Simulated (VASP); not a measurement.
# As2Ru (I4/mcm) in VASP: further runs

As2Ru is run at these levels: r2SCAN; tasks: single point, relaxation of cell and atoms.

Everything below comes from runs of VASP 6.6.1. Logs are shortened: lines on timing, memory, paths and dates and some standing lists are left out, and cuts for length are marked.

## 1. The cell of the first run

It takes space group I4/mcm (No. 140, tetragonal). The conventional cell has a = 5.816 Å, b = 5.816 Å, c = 5.713 Å, α = 90.00°, β = 90.00°, γ = 90.00°. As (site symmetry m2m) has 11 As at 2.55 to 3.38 Å and 4 Ru at 2.62 Å within 3.4 Å. Within 3.5 Å of Ru (site symmetry 422) lie 8 As at 2.62 Å and 2 Ru at 2.86 Å.

## 2. Single point, r2SCAN

POSCAR

```
As2Ru
1.0
   -2.9078622728      2.9078622728      2.8566923519
    2.9078622728     -2.9078622728      2.8566923519
    2.9078622728      2.9078622728     -2.8566923519
As Ru
4 2
Direct
    0.6552151322      0.1552151322      0.8104302645
    0.1552151322      0.3447848678      0.5000000000
    0.3447848678      0.8447848678      0.1895697355
    0.8447848678      0.6552151322      0.5000000000
    0.2500000000      0.2500000000      0.0000000000
    0.7500000000      0.7500000000      0.0000000000
```

INCAR.step1

```
ALGO     = Normal         # electronic algorithm
EDIFF    = 1E-5           # SCF threshold, eV
ENCUT    = 660            # plane-wave cutoff, eV
GGA      = PE             # functional
GGA_COMPAT= F            
ISMEAR   = -5             # smearing method
LASPH    = T              # aspherical terms in the spheres
LCHARG   = F              # write CHGCAR
LREAL    = F              # projectors in reciprocal space
LWAVE    = T              # write WAVECAR
NBANDS   = 55             # bands
NELM     = 120            # most SCF steps
PREC     = Accurate       # precision mode
SIGMA    = 0.1            # smearing width, eV
```

INCAR.step2

```
ALGO     = Normal         # electronic algorithm
EDIFF    = 1E-6           # SCF threshold, eV
ENCUT    = 660            # plane-wave cutoff, eV
GGA_COMPAT= F            
ISIF     = 2              # what is computed and relaxed
ISMEAR   = -5             # smearing method
ISTART   = 1            
LASPH    = T              # aspherical terms in the spheres
LCHARG   = F              # write CHGCAR
LMIXTAU  = T            
LREAL    = F              # projectors in reciprocal space
LWAVE    = F              # write WAVECAR
METAGGA  = R2SCAN         # meta-GGA
NBANDS   = 55             # bands
NELM     = 120            # most SCF steps
PREC     = Accurate       # precision mode
SIGMA    = 0.1            # smearing width, eV
```

KPOINTS

```
k-points
0
Gamma
  5 5 5
```

Potentials or basis: VASP PAW PBE potentials, release 64 (As_d, Ru_sv).

Run with:

```sh
cat potpaw_PBE.64/As_d/POTCAR potpaw_PBE.64/Ru_sv/POTCAR > POTCAR
cp INCAR.step1 INCAR
mpirun -np 1 vasp_std > vasp.out
cp INCAR.step2 INCAR
mpirun -np 1 vasp_std > vasp.out
```

OUTCAR:

```text
EDIFF = 1E-6
   ENCUT = 660
   ISIF = 2
   ISMEAR = -5
   ISTART = 1
   LASPH = T
   LREAL = F
   METAGGA = R2SCAN
   NELM = 120
   PREC = Accurate

 ion  position               nearest neighbor table
   1  0.655  0.155  0.810-   3 2.55   6 2.62   5 2.62   6 2.62   5 2.62
   2  0.155  0.345  0.500-   4 2.55   6 2.62   5 2.62   5 2.62   6 2.62
   3  0.345  0.845  0.190-   1 2.55   5 2.62   6 2.62   5 2.62   6 2.62
   4  0.845  0.655  0.500-   2 2.55   5 2.62   6 2.62   6 2.62   5 2.62
   5  0.250  0.250  0.000-   1 2.62   3 2.62   2 2.62   4 2.62   2 2.62   4 2.62   3 2.62   1 2.62

   6  0.750  0.750  0.000-   1 2.62   3 2.62   2 2.62   4 2.62   4 2.62   2 2.62   1 2.62   3 2.62

  LATTYP: Found a body centered tetragonal cell.
 ALAT       =     5.8157245456
 C/A-ratio  =     0.9824029077

  Lattice vectors:

 A1 = (  -2.9078622728,   2.9078622728,   2.8566923519)
 A2 = (   2.9078622728,  -2.9078622728,   2.8566923519)
 A3 = (   2.9078622728,   2.9078622728,  -2.8566923519)

Analysis of symmetry for initial positions (statically):
=====================================================================
 Subroutine PRICEL returns:
 Original cell was already a primitive cell.

 Routine SETGRP: Setting up the symmetry group for a
 body centered tetragonal supercell.

 Subroutine GETGRP returns: Found 16 space group operations
 (whereof  8 operations were pure point group operations)
 out of a pool of 16 trial point group operations.

The static configuration has the point symmetry C_4h.
 The point group associated with its full space group is D_4h.

Analysis of symmetry for dynamics (positions and initial velocities):
=====================================================================
 Subroutine PRICEL returns:
 Original cell was already a primitive cell.

 Routine SETGRP: Setting up the symmetry group for a
 body centered tetragonal supercell.

 Subroutine GETGRP returns: Found 16 space group operations
 (whereof  8 operations were pure point group operations)
 out of a pool of 16 trial point group operations.

The dynamic configuration has the point symmetry C_4h.
 The point group associated with its full space group is D_4h.

 Subroutine INISYM returns: Found 16 space group operations
 (whereof  8 operations are pure point group operations),
 and found     1 'primitive' translations

----------------------------------------------------------------------------------------

                                     Primitive cell

  volume of cell :      96.6209

  direct lattice vectors                    reciprocal lattice vectors
    -2.907862273  2.907862273  2.856692352     0.000000000  0.171947621  0.175027598
     2.907862273 -2.907862273  2.856692352     0.171947621  0.000000000  0.175027598
     2.907862273  2.907862273 -2.856692352     0.171947621  0.171947621  0.000000000

  length of vectors
     5.007196540  5.007196540  5.007196540     0.245358196  0.245358196  0.243170658

  position of ions in fractional coordinates (direct lattice)
     0.655215132  0.155215132  0.810430264
     0.155215132  0.344784868  0.500000000
     0.344784868  0.844784868  0.189569736
     0.844784868  0.655215132  0.500000000
     0.250000000  0.250000000  0.000000000
     0.750000000  0.750000000  0.000000000

  ion indices of the primitive-cell ions
   primitive index   ion index
                 1           1
                 2           2
                 3           3
                 4           4
                 5           5
                 6           6

----------------------------------------------------------------------------------------

 KPOINTS: k-points

Automatic generation of k-mesh.
 Grid dimensions read from file:
 generate k-points for:    5    5    5

 Generating k-lattice:

  Cartesian coordinates                     Fractional coordinates (reciprocal lattice)
     0.000000000  0.034389524  0.035005520     0.200000000 -0.000000000  0.000000000
     0.034389524  0.000000000  0.035005520    -0.000000000  0.200000000  0.000000000
[... 48 lines left out ...]
 maximum number of plane-waves:      3736
 NGX is ok and might be reduce to    42
   NGX = 21   NGY = 21   NGZ = 21

 number of electron      92.0000003 magnetization

 Free energy of the ion-electron system (eV)
  ---------------------------------------------------
  ext. energy  EPLUGINS =         0.00000000
  ---------------------------------------------------
  free energy    TOTEN  =      -110.00507733 eV

  energy without entropy =     -110.00507733  energy(sigma->0) =     -110.00507733

 E-fermi :   8.2559     XC(G=0): -13.7223

 val. band max:        8.2507715888   @ k =   0.4000   0.2000   0.0000
 cond. band min:       8.1662413276   @ k =  -0.2000   0.2000   0.2000
 fundamental gap:     -0.0845302612
 Fermi energy:         8.2558760416

 k-point     1 :       0.0000    0.0000    0.0000
  band No.  band energies     occupation
      1     -66.6538      2.00000
      2     -66.6225      2.00000
      3     -36.1112      2.00000
      4     -35.9474      2.00000
      5     -35.9474      2.00000
      6     -35.9135      2.00000
[... 47 lines left out ...]
     54      12.6940      0.00000
     55      13.2105      0.00000

 k-point     2 :       0.2000    0.0000   -0.0000
  band No.  band energies     occupation
      1     -66.6508      2.00000
      2     -66.6255      2.00000
      3     -36.0795      2.00000
      4     -35.9445      2.00000
      5     -35.9445      2.00000
      6     -35.9170      2.00000
[... 47 lines left out ...]
     54      12.8687      0.00000
     55      13.6009      0.00000

 k-point     3 :       0.4000    0.0000    0.0000
  band No.  band energies     occupation
      1     -66.6430      2.00000
      2     -66.6333      2.00000
      3     -35.9955      2.00000
      4     -35.9365      2.00000
      5     -35.9365      2.00000
      6     -35.9260      2.00000
[... 804 lines left out ...]
 k-point    17 :      -0.4000    0.4000    0.4000
  band No.  band energies     occupation
      1     -66.6534      2.00000
      2     -66.6228      2.00000
      3     -36.1144      2.00000
      4     -35.9538      2.00000
      5     -35.9538      2.00000
      6     -35.9100      2.00000
[... 47 lines left out ...]
     54      12.6598      0.00000
     55      15.7436      0.00000

 k-point    18 :      -0.4000   -0.4000    0.4000
  band No.  band energies     occupation
      1     -66.6504      2.00000
      2     -66.6258      2.00000
      3     -36.0824      2.00000
      4     -35.9506      2.00000
      5     -35.9506      2.00000
      6     -35.9133      2.00000
[... 47 lines left out ...]
     54      12.7705      0.00000
     55      15.5497      0.00000

------------------------ aborting loop because EDIFF is reached ----------------------------------------

  FORCE on cell =-STRESS in cart. coord.  units (eV):
  Direction    XX          YY          ZZ          XY          YZ          ZX
  --------------------------------------------------------------------------------------
  -------------------------------------------------------------------------------------
  Total       -0.1669547     -0.1669547     -0.0053281      0.0000000      0.0000000     -0.0000000
  in kB       -2.7684595     -2.7684595     -0.0883513      0.0000000      0.0000000     -0.0000000
  external PRESSURE =      -1.8750901 kB  Pullay stress =       0.0000000 kB

 VOLUME and BASIS-vectors are now :
 -----------------------------------------------------------------------------
  energy-cutoff  :      660.00
  volume of cell :       96.62
      direct lattice vectors                 reciprocal lattice vectors
    -2.907862273  2.907862273  2.856692352     0.000000000  0.171947621  0.175027598
     2.907862273 -2.907862273  2.856692352     0.171947621  0.000000000  0.175027598
     2.907862273  2.907862273 -2.856692352     0.171947621  0.171947621  0.000000000

 POSITION                                       TOTAL-FORCE (eV/Angst)
 -----------------------------------------------------------------------------------
      0.90269      3.81055     -0.00000         0.005706      0.005706      0.000000
      2.00517      0.90269      0.00000        -0.005706      0.005706     -0.000000
      2.00517     -0.90269      2.85669        -0.005706     -0.005706     -0.000000
      0.90269      2.00517      2.85669         0.005706     -0.005706     -0.000000
      0.00000      0.00000      1.42835         0.000000      0.000000     -0.000000
      0.00000      0.00000      4.28504         0.000000      0.000000     -0.000000
 -----------------------------------------------------------------------------------
    total drift:                                0.000000      0.000000      0.000000

  FREE ENERGIE OF THE ION-ELECTRON SYSTEM (eV)
  ---------------------------------------------------
  free  energy   TOTEN  =      -110.0050773307 eV

  energy  without entropy=     -110.0050773307  energy(sigma->0) =     -110.00507733
```

Wall time 6.2 min (1 thread of Intel Xeon Platinum 8488C (Sapphire Rapids), shared host); peak memory 0.33 GiB.

Results:

* Free energy: -110.0051 eV
* Pressure: -0.2 GPa
* Largest force: 0.008 eV/Å
* Band gap on the k mesh: zero (bands 46 and 47 overlap by 1.23 eV)

Forces on the atoms (eV/Å):
```
As   0.006  0.006  0.000
As  -0.006  0.006  0.000
As  -0.006 -0.006  0.000
As   0.006 -0.006  0.000
Ru   0.000  0.000  0.000
Ru   0.000  0.000  0.000
```

Caveat: the PAW data sets were made with another functional, which shifts forces and pressure a little; tetrahedron occupations give inexact forces and stress in metals.

## 3. Relaxation of cell and atoms, r2SCAN

This run uses another cell than the first one, of 15.83 Å³/atom.

POSCAR

```
As2Ru
1.0
   -2.9868087000      2.9868087000      2.6614331600
    2.9868087000     -2.9868087000      2.6614331600
    2.9868087000      2.9868087000     -2.6614331600
As Ru
4 2
Direct
    0.6650000000      0.1650000000      0.8300000000
    0.1650000000      0.3350000000      0.5000000000
    0.3350000000      0.8350000000      0.1700000000
    0.8350000000      0.6650000000      0.5000000000
    0.2500000000      0.2500000000      0.0000000000
    0.7500000000      0.7500000000      0.0000000000
```

INCAR.step1

```
PREC = Accurate
ENCUT = 600
ISMEAR = -5
SIGMA = 0.1
LREAL = F
LASPH = T
NELM = 100
GGA = PE
ALGO = Normal
EDIFF = 1E-4
LWAVE = T
LCHARG = F
```

INCAR.step2

```
PREC = Accurate
ENCUT = 600
EDIFF = 1E-6
ISMEAR = -5
SIGMA = 0.1
LREAL = F
LASPH = T
NELM = 100
ALGO = Normal
ISIF = 3
LWAVE = F
LCHARG = F
METAGGA = R2SCAN
LMIXTAU = T
IBRION = 2
NSW = 60
EDIFFG = -0.01
ISTART = 1
```

KPOINTS

```
regular mesh
0
Gamma
  5 5 5
```

Potentials or basis: VASP PAW PBE potentials, release 64 (As, Ru_pv).

Run with:

```sh
cat potpaw_PBE.64/As/POTCAR potpaw_PBE.64/Ru_pv/POTCAR > POTCAR
cp INCAR.step1 INCAR
mpirun -np 1 vasp_std > vasp.out
cp INCAR.step2 INCAR
mpirun -np 1 vasp_std > vasp.out
```

It took 18 min on 1 thread of Intel Xeon 6975P-C (Granite Rapids), shared host; peak memory 0.3 GiB.

The run converged. Its results:

| Quantity | Value |
| --- | --- |
| Free energy | -109.7780 eV |
| Relaxed volume | 16.12 Å³/atom |
| Relaxed cell | a = 5.009 Å, b = 5.009 Å, c = 5.009 Å, α = 109.03°, β = 109.03°, γ = 110.35° |
| Space group after relaxing (to 0.1 Å) | I4/mcm (No. 140) |
| Energy gained by relaxing | 97.3 meV/atom |
| Ionic steps | 12 |
| Pressure after relaxing | 0.0 GPa |
| Band gap on the k mesh | zero (bands 24 and 25 overlap by 1.24 eV) |

The path:
| step | energy change (eV) | largest force (eV/Å) | pressure (GPa) | volume (Å³) |
| --- | --- | --- | --- | --- |
| 1 | 0.0000 | 0.7599 | 5.85 | 94.97 |
| 2 | -0.4019 | 0.3719 | -6.97 | 102.82 |
| 3 | -0.4420 | 0.4755 | -5.46 | 100.88 |
| 4 | -0.5347 | 0.2739 | 2.65 | 95.49 |
| 5 | -0.5669 | 0.3832 | -0.34 | 97.21 |
| 6 | -0.5659 | 0.3735 | -0.04 | 97.02 |
| 7 | -0.5847 | 0.1668 | 0.29 | 96.67 |
| 8 | -0.5832 | 0.0001 | 0.58 | 96.40 |
| 9 | -0.5836 | 0.0134 | 0.56 | 96.42 |
| 10 | -0.5824 | 0.0170 | -0.75 | 97.20 |
| 11 | -0.5839 | 0.0045 | 0.17 | 96.65 |
| 12 | -0.5839 | 0.0004 | 0.00 | 96.75 |

Final structure:
```
CELL_PARAMETERS angstrom
-2.90778 2.90778 2.86068
2.90778 -2.90778 2.86068
2.90778 2.90778 -2.86068
ATOMIC_POSITIONS crystal
As 0.65521 0.15521 0.81043
As 0.15521 0.34479 0.50000
As 0.34479 0.84479 0.18957
As 0.84479 0.65521 0.50000
Ru 0.25000 0.25000 0.00000
Ru 0.75000 0.75000 0.00000
```

Levels at points of the mesh, in eV from the Fermi level:
```tsv
k point	band 20	band 21	band 22	band 23	band 24	band 25	band 26	band 27	band 28
(0.00, 0.00, 0.00)	-2.88	-1.69	-1.10	-1.10	-1.08	0.23	0.23	1.11	1.25
```

Caveat: the PAW data sets were made with another functional, which shifts forces and pressure a little; tetrahedron occupations give inexact forces and stress in metals.

## 4. Relaxation of cell and atoms, r2SCAN

This run uses another cell than the first one, of 15.83 Å³/atom.

POSCAR is that of step 3.

INCAR.step1

```
PREC     = Accurate       # precision mode
ENCUT    = 600            # plane-wave cutoff, eV
ISMEAR   = -5             # smearing method
SIGMA    = 0.1            # smearing width, eV
LREAL    = False          # projectors in reciprocal space
LASPH    = True           # aspherical terms in the spheres
NELM     = 80             # most SCF steps
GGA      = PE             # functional
ALGO     = Normal         # electronic algorithm
EDIFF    = 1E-4           # SCF threshold, eV
LWAVE    = True           # write WAVECAR
LCHARG   = False          # write CHGCAR
```

INCAR.step2

```
PREC     = Accurate       # precision mode
ENCUT    = 600            # plane-wave cutoff, eV
EDIFF    = 1E-6           # SCF threshold, eV
ISMEAR   = -5             # smearing method
SIGMA    = 0.1            # smearing width, eV
LREAL    = False          # projectors in reciprocal space
LASPH    = True           # aspherical terms in the spheres
NELM     = 80             # most SCF steps
ALGO     = Normal         # electronic algorithm
ISIF     = 3              # what is computed and relaxed
LWAVE    = False          # write WAVECAR
LCHARG   = False          # write CHGCAR
METAGGA  = R2SCAN         # meta-GGA
LMIXTAU  = True         
IBRION   = 2              # ionic algorithm
NSW      = 60             # ionic steps
EDIFFG   = -0.01          # ionic threshold
ISTART   = 1
```

KPOINTS

```
Automatic mesh
0
Gamma
  5 5 5
  0.5 0.5 0.5
```

Run with:

```sh
cat potpaw_PBE.64/As/POTCAR potpaw_PBE.64/Ru_pv/POTCAR > POTCAR
cp INCAR.step1 INCAR
mpirun -np 1 vasp_std > vasp.out
cp INCAR.step2 INCAR
mpirun -np 1 vasp_std > vasp.out
```

It took 17 min on 1 thread of Intel Xeon 6975P-C (Granite Rapids), shared host; peak memory 0.3 GiB.

It converged, with:

| Quantity | Value |
| --- | --- |
| Free energy | -109.7532 eV |
| Relaxed volume | 16.12 Å³/atom |
| Relaxed cell | a = 5.008 Å, b = 5.008 Å, c = 5.008 Å, α = 109.12°, β = 109.12°, γ = 110.18° |
| Space group after relaxing (to 0.1 Å) | I4/mcm (No. 140) |
| Energy gained by relaxing | 95.5 meV/atom |
| Ionic steps | 11 |
| Pressure after relaxing | 0.0 GPa |
| Largest force after relaxing | 0.005 eV/Å |
| Band gap on the k mesh | zero (bands 24 and 25 overlap by 1.75 eV) |

Forces on the atoms (eV/Å):
```
As   0.004  0.004  0.000
As  -0.004  0.004  0.000
As  -0.004 -0.004  0.000
As   0.004 -0.004  0.000
Ru   0.000  0.000  0.000
Ru   0.000  0.000  0.000
```

Stress tensor (GPa, compression positive):
```
 0.02  0.00  0.00
 0.00  0.02  0.00
 0.00  0.00 -0.09
```

The path:
| step | energy change (eV) | largest force (eV/Å) | pressure (GPa) | volume (Å³) |
| --- | --- | --- | --- | --- |
| 1 | 0.0000 | 0.7888 | 5.76 | 94.97 |
| 2 | -0.3989 | 0.3346 | -7.95 | 102.71 |
| 3 | -0.4325 | 0.4424 | -5.56 | 100.95 |
| 4 | -0.5190 | 0.2273 | 2.60 | 95.47 |
| 5 | -0.5529 | 0.3423 | -0.69 | 97.39 |
| 6 | -0.5517 | 0.3210 | -0.04 | 96.99 |
| 7 | -0.5670 | 0.1570 | 0.16 | 96.73 |
| 8 | -0.5723 | 0.0010 | 0.35 | 96.48 |
| 9 | -0.5732 | 0.0116 | -0.52 | 97.00 |
| 10 | -0.5732 | 0.0095 | -0.34 | 96.89 |
| 11 | -0.5730 | 0.0055 | -0.02 | 96.70 |

Final structure:
```
CELL_PARAMETERS angstrom
-2.90417 2.90417 2.86622
2.90417 -2.90417 2.86622
2.90417 2.90417 -2.86622
ATOMIC_POSITIONS crystal
As 0.65518 0.15518 0.81036
As 0.15518 0.34482 0.50000
As 0.34482 0.84482 0.18964
As 0.84482 0.65518 0.50000
Ru 0.25000 0.25000 0.00000
Ru 0.75000 0.75000 0.00000
```

Levels at points of the mesh, in eV from the Fermi level:
```tsv
k point	band 22	band 23	band 24	band 25	band 26	band 27
(0.50, 0.50, 0.50)	-1.82	-1.40	1.04	1.62	1.62	1.63
```

Caveat: the PAW data sets were made with another functional, which shifts forces and pressure a little; tetrahedron occupations give inexact forces and stress in metals.

## 5. Summary

| task | potentials or basis | cell | k mesh | cutoff (eV) | gap on the mesh (eV) | pressure (GPa) | relaxed volume (Å³/atom) | largest force (eV/Å) |
| --- | --- | --- | --- | --- | --- | --- | --- | --- |
| single point | VASP PAW PBE potentials, release 64 (As_d, Ru_sv) | a = 5.007 Å, angles 109.0, 109.0, 110.4°, 6 atoms, atomic positions A | 5 × 5 × 5 | 660 | none | -0.2 | - | 0.01 |
| relaxation of cell and atoms | VASP PAW PBE potentials, release 64 (As, Ru_pv) | relaxed from a = 4.993 Å, angles 106.5, 106.5, 115.6°, 6 atoms, atomic positions B | 5 × 5 × 5 | 600 | none | 0.0 | 16.12 | - |
| relaxation of cell and atoms | VASP PAW PBE potentials, release 64 (As, Ru_pv) | relaxed from a = 4.993 Å, angles 106.5, 106.5, 115.6°, 6 atoms, atomic positions B | 5 × 5 × 5, shifted | 600 | none | 0.0 | 16.12 | 0.01 |

Alike in all rows: level r2SCAN; no spin polarisation; smearing tetrahedron.

Caveats: the PAW data sets were made with another functional, which shifts forces and pressure a little; tetrahedron occupations give inexact forces and stress in metals.

Absolute energies hang on the potentials; compare differences alone.
